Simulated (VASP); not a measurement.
The cell holds one Pb (fcc) (100) slab, with vacuum along c, ions free to move until forces fall under 0.03 eV/Å, no reconstruction beyond this cell, dipole correction on.

Data:

```
Pb
1.0
    3.55613     0.00000     0.00000
    0.00000     3.55613     0.00000
    0.00000     0.00000    30.32719
Pb
6
Cartesian
  0.00000   1.77807   8.97616
  1.77807   0.00000  11.28257
  0.00000   1.77807  13.89080
  1.77807   0.00000  16.43639
  0.00000   1.77807  19.04462
  1.77807   0.00000  21.35103
```

The numbers are results of PBE GGA, VASP's PBE PAW potentials (set 64) (plane waves; VASP), not measurements. Settings: 400 eV cut-off, 8×8×1 Γ-centred mesh, first-order Methfessel-Paxton smearing of 0.10 eV, potentials Pb_d.

Slab and bulk use different k-meshes, so the surface energy is good to a few per cent at best. Unless said otherwise, spin-orbit coupling is left out, though it shifts the bands of the heavy elements here.

Q: Predict its surface energy, work function, band gap (on the k-mesh).

A: 
```
Property                                                     Value
------------------------  ----------------------------------------
surface energy                                           21 meV/Å²
work function                                              3.72 eV
band gap (on the k-mesh)  none (metal, semimetal or under 0.01 eV)
```

The cell is a thin slab with vacuum, built from Pb (fcc): (100) face.
